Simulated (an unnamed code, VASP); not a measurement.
# TiZn2 (Zn-Ti-Zn stack, (100) layers): VASP beside the unnamed code, part 2 of 2

One calculation is typed for both programs; each brings its own data sets. How far apart do they land? The cell is taken from a series of runs on this material, whose earlier steps may have relaxed, scaled, displaced or heated it; both programs get it as it stands.

VASP 6.6.1 and the unnamed code.

So far: The starting structure; VASP: zone-centre phonons, PBEsol.

## 3. The unnamed code: zone-centre phonons, PBEsol

Level of this step: the unnamed code beside VASP: Kohn-Sham DFT, plane waves, PBEsol (unnamed code).

The unnamed code runs on its PAW soft_1 files.

The same cell, functional, mesh and smearing now go to the unnamed code, which takes its cutoff from its data sets.

Input file input.yaml:

```yaml
crystal:
  lattice:
    - [2.7542926401, 0.0, 0.0]
    - [0.0, 2.7542926401, 0.0]
    - [0.0, 0.0, 32.0665154298]
  atoms:
    - { symbol: Zn, position: [0.0, 0.0, 0.1780514207] }
    - { symbol: Ti, position: [0.5, 0.5, 0.2359667054] }
    - { symbol: Zn, position: [0.0, 0.0, 0.2938819901] }
  periodic: [true, true, false]
kpoints:
  mp_grid: { grid: [6, 6, 1] }
hamiltonian:
  xc: pbesol
  pseudopotentials: { kind: paw, paw: { folder: soft_1 }, xc_functional: pbe }
scf:
  occupations: { method: methfessel_paxton, width: 0.2 }
output:
  eigenvalues: true
phonons:
  method: dfpt
  qmesh: [2, 2, 1]
  temperatures: { t_max: 1000, t_step: 50 }
  qpath:
    path: [[0.0, 0.0, 0.0], [0.0, 0.5, 0.0], [0.5, 0.5, 0.0], [0.0, 0.0, 0.0]]
    npoints: 10
```

On the command line:

```
dft run input.yaml --threads 4 --pin off --max-ram 12288MiB --backend cpu --events-out ev --progress --plain --runs-dir out
```

Numbers of over 12 decimals in the logs are rounded to 6 here.

The program printed:

```text
Warning: crystal.symmetry: narrowed to the stabiliser of the run's FFT grids — unitary ops 16 → 8. A phonons.method: dfpt run fills in the rows of the dynamical matrix that it does not solve by its symmetry operations, which is exact only for operations that map its FFT grids onto themselves: filled in by any other, the frequencies could depend on the order in which like atoms are typed, or, by more than the grids' own error, on where the crystal sits among the grids' points. Excluded: 8 operations. The run can therefore solve more perturbations, solve them on more k-points, or both, and cost more. [rest of the remark cut]
Engine: dft, aarch64-unknown-linux-gnu
Pseudopotentials: kind: paw
Pseudopotential: Zn, paw, valence charge 12, recommended cutoff 420 eV (normal), soft_1/Zn.paw
Pseudopotential: Ti, paw, valence charge 12, recommended cutoff 420 eV (normal), soft_1/Ti.paw
Functional definition: PBEsol
  exchange = pbesol_x
  correlation = pbesol_c
Crystal: 3 atoms, lattice volume = 243.261 Å³
Basis set: ecut = 420 eV, 4831 PW (Γ), exchange–correlation on 40×40×432 points (8 copies of the dense FFT grid, shifted against one another)
Bands: 22, of which v1, the nominal top of the filled ones, is band 18 counted from 1 (17 counted from 0)
Symmetry: 16 space group operations
k-points: 10 of 36 (irreducible under 8 space group operations)
Non-local potential: Zn, projectors of the file, l = 0: 2, l = 1: 2, l = 2: 3, l = 3: 1
Non-local potential: Ti, projectors of the file, l = 0: 3, l = 1: 2, l = 2: 3, l = 3: 1
PAW form: soft (Blöchl's): semilocal exchange-correlation on the pseudo side does not see the compensation charge
PAW frozen core: Zn, regenerated for the run's functional, and the local potential with it (the file was generated under x = pbe(κ = 0.804, μ = 0.219515), c = pbe(β = 0.066725))
PAW frozen core: Ti, regenerated for the run's functional, and the local potential with it (the file was generated under x = pbe(κ = 0.804, μ = 0.219515), c = pbe(β = 0.066725))
PAW one-centre angular grid: Zn, 590 points (default); XC on 64 Gauss nodes
PAW one-centre angular grid: Ti, 590 points (default); XC on 64 Gauss nodes
Initial density: superposition of atomic densities (neutral atoms: chi_scale 0, normalization atom)
Initial wavefunctions: pseudopotential atomic-orbital guess
Functional: x = pbesol(κ = 0.804, μ = 0.123457), c = pbesol(β = 0.046)
SCF iter   1: F=—  HF=-9038.063700 eV  |F-HF|=—  |Δ(HF+E_count)|=         —  Δρ=4.88e-2  dr2=2.40e1  ethr=3.10e-3  ⟨swp⟩=15.7  Hψ=2104  notcnv=0
preconditioner: auto → LDOS  [insulator: Δε(μ)=0.155 eV  Ē_g=5.949 eV  σ=0.200 eV  W_gap=0.59  n_scr=20 (ndim 8)  ℏωp=12.6 eV  f_vac=0.755  D(μ)=2.01/eV (n_scr^D=12)  ε∞_Penn≈5.5  β→1.0]
SCF iter   2: F=—  HF=-9037.799912 eV  |F-HF|=—  |Δ(HF+E_count)|=   2.64e-1  S|Δr|=    0.00e0  Δρ=6.17e-2  dr2=1.62e1  ethr=3.10e-3  ⟨swp⟩=4.7  Hψ=760  notcnv=0  defer=1
SCF iter   3: F=—  HF=-9035.020574 eV  |F-HF|=—  |Δ(HF+E_count)|=    2.78e0  S|Δr|=    0.00e0  Δρ=1.40e-2  dr2=4.20e-1  ethr=3.10e-3  ⟨swp⟩=3.6  Hψ=663  notcnv=0  defer=1
SCF iter   4: F=—  HF=-9034.949821 eV  |F-HF|=—  |Δ(HF+E_count)|=   7.08e-2  S|Δr|=    0.00e0  Δρ=4.16e-3  dr2=4.18e-2  ethr=1.17e-3  ⟨swp⟩=2.6  Hψ=547  notcnv=0  defer=1
SCF iter   5: F=—  HF=-9034.943915 eV  |F-HF|=—  |Δ(HF+E_count)|=   5.91e-3  S|Δr|=    0.00e0  Δρ=1.66e-3  dr2=1.26e-2  ethr=1.16e-4  ⟨swp⟩=3.0  Hψ=504  notcnv=0  defer=1
SCF iter   6: F=—  HF=-9034.943396 eV  |F-HF|=—  |Δ(HF+E_count)|=   5.20e-4  S|Δr|=    0.00e0  Δρ=7.02e-4  dr2=9.40e-4  ethr=3.51e-5  ⟨swp⟩=2.9  Hψ=510  notcnv=0  defer=1
SCF iter   7: F=—  HF=-9034.943374 eV  |F-HF|=—  |Δ(HF+E_count)|=   2.22e-5  S|Δr|=    0.00e0  Δρ=3.27e-4  dr2=2.09e-4  ethr=2.61e-6  ⟨swp⟩=3.3  Hψ=423  notcnv=0  defer=1
SCF iter   8: F=—  HF=-9034.943408 eV  |F-HF|=—  |Δ(HF+E_count)|=   3.47e-5  S|Δr|=    0.00e0  Δρ=8.65e-5  dr2=2.30e-5  ethr=5.80e-7  ⟨swp⟩=3.1  Hψ=465  notcnv=0  defer=1
SCF iter   9: F=—  HF=-9034.943415 eV  |F-HF|=—  |Δ(HF+E_count)|=   6.61e-6  S|Δr|=    0.00e0  Δρ=3.33e-5  dr2=2.21e-6  ethr=6.39e-8  ⟨swp⟩=2.8  Hψ=362  notcnv=0  defer=1
SCF iter  10: F=—  HF=-9034.943416 eV  |F-HF|=—  |Δ(HF+E_count)|=   8.54e-7  S|Δr|=    0.00e0  Δρ=1.44e-5  dr2=4.24e-7  ethr=6.15e-9  ⟨swp⟩=3.3  Hψ=492  notcnv=0  defer=1
SCF iter  11: F=—  HF=-9034.943416 eV  |F-HF|=—  |Δ(HF+E_count)|=   5.72e-7  S|Δr|=    0.00e0  Δρ=3.12e-6  dr2=1.54e-8  ethr=1.18e-9  ⟨swp⟩=2.7  Hψ=443  notcnv=0  defer=1
SCF iter  12: F=—  HF=-9034.943417 eV  |F-HF|=—  |Δ(HF+E_count)|=   1.99e-7  S|Δr|=    0.00e0  Δρ=6.72e-7  dr2=1.56e-9  ethr=4.26e-11  ⟨swp⟩=3.6  Hψ=523  notcnv=0  defer=1
SCF iter  13: F=—  HF=-9034.943417 eV  |F-HF|=—  |Δ(HF+E_count)|=   1.13e-8  S|Δr|=    0.00e0  Δρ=3.85e-7  dr2=3.04e-10  ethr=4.32e-12  ⟨swp⟩=3.1  Hψ=439  notcnv=0  defer=1
SCF iter  14: F=—  HF=-9034.943417 eV  |F-HF|=—  |Δ(HF+E_count)|=   3.51e-9  S|Δr|=    0.00e0  Δρ=5.81e-8  dr2=1.35e-11  ethr=1.00e-12  ⟨swp⟩=3.2  Hψ=483  notcnv=0  defer=1
SCF iter  15: F=-9034.943417 eV  HF=-9034.943417 eV  |F-HF|=5.46e-12  |Δ(HF+E_count)|=  7.49e-10  S|Δr|=    0.00e0  Δρ=1.66e-8  dr2=3.62e-13  ethr=1.00e-12  ⟨swp⟩=11.0  Hψ=1753  notcnv=0
SCF 1 converged in 15 iterations: F = -9034.943417 eV  dr2 = 3.62e-13
  greatest PAW one-centre occupation: 0.998 electrons in one spin orbital (limit 2), on the Ti atom at site 1 (counted from 0), in its partial waves of l = 0
phonons: the bands overlap, so this run is a metal and interpolates without the dipole-dipole term. If the crystal is really an insulator or semiconductor, its LO-TO splitting is missing
NSCF: frozen V_eff on 10 k-points
NSCF: frozen V_eff on 16 k-points
DFPT response loops at q = (0, 0, 0) (fractional): preconditioner auto → none (partly filled bands, converged f_vac=0.759); β = 0.50; Broyden in place of MSR1
NSCF: frozen V_eff on 32 k-points
DFPT response loops at q = (0, -0.5, 0) (fractional): mixed as the last ones told, above
NSCF: frozen V_eff on 32 k-points
DFPT response loops at q = (-0.5, -0.5, 0) (fractional): mixed as the last ones told, above
SCF converged after 15 iterations
Stability not checked: this state was not tested for a lower state beside it, because cold or Methfessel-Paxton smearing, or corrected tetrahedra, fill the levels in a way that the test cannot read (fill_not_monotonic; see scf.lower_state_search)
Free energy (F): -9034.943417 eV
Harris-Foulkes:  -9034.943417 eV  (|F-HF|=5.46e-12)
Internal energy: -9034.932565 eV  (E = F + TS)
E sigma→0 (E₀):  -9034.940704 eV
Entropy (-TS):   -0.010851 eV (-3.617 meV/atom)
Fermi energy:    -3.780362 eV
--- Per-component energies (eV) ---
  E_band       = -605.914682
  E_kinetic    = 578.338384
  E_local      = -100424.308775  (includes V_loc(G=0)·N_el)
  E_nonlocal   = 1698.083551
  E_hartree    = 49397.962481
  E_xc         = -270.951396
  E_vxc        = -247.873720  (∫ρ·V_xc dr)
  E_paw        = -4733.190240  (= ΣΔE_a)
  E_vpaw       = -1006.078394  (= ΣTr[D̂ρ^β])
  E_aug_tail   = -0.000615  (compensation charges beyond the density's cutoff)
  E_ewald      = 44717.399950
  E_core_change = 1.734096  (= ΣΔE_core)
  E_smearing   = -0.010851  (= −TS)
  E_closure    = -0.000000  (closes the sum)
  Σ components = -9034.943417   (vs F -9034.943417, Δ=0.00e0)
--- Band table (eV; the first three rows and the last of 10) ---
  k-point 0: bands = [... 14 lower, -10.3955, -9.8538, -6.4673, -4.5831, -3.2812, -2.9874, -1.4747, -1.4747]
  k-point 1: bands = [... 14 lower, -10.4658, -9.5808, -5.8926, -4.2713, -3.4835, -2.6749, -1.3646, -1.2788]
  k-point 2: bands = [... 14 lower, -9.2367, -8.3944, -4.6081, -4.1340, -4.1158, -2.2243, -1.5422, -1.1462]
  k-point 9: bands = [... 14 lower, -6.5250, -4.6921, -4.6921, -2.1356, -2.1356, -1.9316, -0.2131, 0.7968]
--- Phonons (Γ-DFPT): 6 representative perturbations + reference (Σ response iterations 34) ---
  ASR residual: 2.942e-5 → 0.000e0 eV/Å²; symmetrization residual: 1.961e-5 eV/Å²
  The last average, over the group as it would stand without the narrowing to the FFT grids, took up to 2.167e-7 eV/Å² of the zone centre's force constants
  ASR residual per site (eV/Å²): 2.62e-5 2.94e-5 2.66e-5
  Γ frequencies (cm⁻¹): 0.00 0.00 0.00 106.31 106.31 141.57 200.64 200.64 246.79
--- Phonons (arbitrary-q DFPT): 3 irreducible q on the 2×2×1 mesh ---
  q = [0.0000, 0.0000, 0.0000] (star 1, of the zone-centre solve; hermiticity 5.00e-6, symmetrization 2.37e-13, taken by the last average 2.76e-8): -0.00 0.00 0.00 106.31 106.31 141.57 200.64 200.64 246.79
  q = [0.0000, -0.5000, 0.0000] (star 2, 9 solved perturbations on 16 of 36 k-point pairs; hermiticity 2.11e-6, symmetrization 2.58e-8, taken by the last average 8.40e-8): -85.65 102.12 102.46 110.87 150.84 157.22 160.13 164.37 257.71
  q = [-0.5000, -0.5000, 0.0000] (star 1, 6 solved perturbations in 78 linear systems a pass and spin channel, the states on 16 of 36 k-point pairs; hermiticity 1.10e-7, symmetrization 1.48e-10, taken by the last average 1.48e-8): -289.33 130.79 130.79 134.51 134.51 150.76 153.69 247.94 247.94
  sum rule: each row above includes the acoustic sum rule's correction from the zone centre's row sums; it moved no ω² by more than (0.41 cm⁻¹)²
  mesh force constants: q→R imaginary residual 1.46e-17; ASR residual 2.942e-5 → 0.000e0 eV/Å²; symmetrization residual 7.105e-15 eV/Å²
  interpolated dispersion: 31 rows × 9 modes
  density of states and harmonic sums: on the 22×22×1 q-mesh, interpolated from the force constants of a 2×2×1 supercell (no non-analytic term)
  largest difference from the sums on the solved wave vectors: F 1.50e-1 eV, S 2.02e-4 and C_V 5.25e-5 eV/K
  zero-point energy: 0.074896 eV/cell   skipped modes (ω ≤ 0): 70, of them read as no rigid motion or as one in doubt: 67 (8.905e-1 modes/cell left out, lowest -289.33 cm⁻¹)   left out of the sums: 9.96e-2 of the cell's modes: C_V's classical limit lies that fraction below 3 k_B per atom; for a crystal, a wire or a layer, F and S can be off by more, and a phonons.interpolated_qmesh denser along its periods is the remedy for the sampling
```

Wall time 71 s (4 threads of Arm Neoverse V2, shared host); peak memory 0.89 GiB.

Reading the cycles: dr2 is the Hartree energy of the density residual (eV), the measure of convergence; HF is the Harris–Foulkes estimate of the energy, which meets the free energy F at convergence.

## 4. Differences

Known differences besides the potentials themselves: the unnamed code cuts the interaction across the vacuum, VASP repeats the sheet without a dipole correction; VASP's run holds the zone centre alone; the cutoff is 420 eV in the unnamed code and 500 eV in VASP; the unnamed code makes its cores anew for this functional, VASP keeps those of its PBE data sets. Total energies have different zeros and are not compared.

The two programs side by side:

```csv
quantity,unnamed code,VASP,difference
optical mode 1 to 2 (cm⁻¹),106.3,101.9,+4.36 %
optical mode 3 (cm⁻¹),141.6,139.7,+1.35 %
optical mode 4 to 5 (cm⁻¹),200.6,201.0,-0.20 %
optical mode 6 (cm⁻¹),246.8,248.0,-0.48 %
```

Modes are paired by rising frequency, not by their patterns, so a pair may set unlike modes beside each other; they are those without the splitting of longitudinal modes. Where the cell holds vacuum, a pressure given here is an average over it and none of the material.

## 5. What came out

```
r.m.s. difference of the optical zone-centre modes, each program's sorted by frequency (zone-centre phonons, PBEsol) : 2.7 cm⁻¹
difference in optical mode 1 to 2 (zone-centre phonons, PBEsol)                                                      : +4.4 %
```

In words: The r.m.s. difference of the optical zone-centre modes, each program's sorted by frequency is 2.7 cm⁻¹ (zone-centre phonons, PBEsol). Among the rows given in per cent, the largest difference of the zone-centre phonons, PBEsol pair is in optical mode 1 to 2, +4.4 %. How closely two codes agree says nothing of how well the functional describes the real material.

[Lines on the potential files, build, host, timing and source positions are cut from VASP's logs without a mark.]

[Logs are printed without paths, hosts, clocks, repeated set-up lines and the standing remarks that a program may print on its own settings, such as how far it seeks lower states.]

[Hosts, paths, dates, database ids (printed as entryN), source tags and the programs' standing remarks are cut or masked in the printed files.]

[VASP runs that did not converge can be left out without a line of their own.]
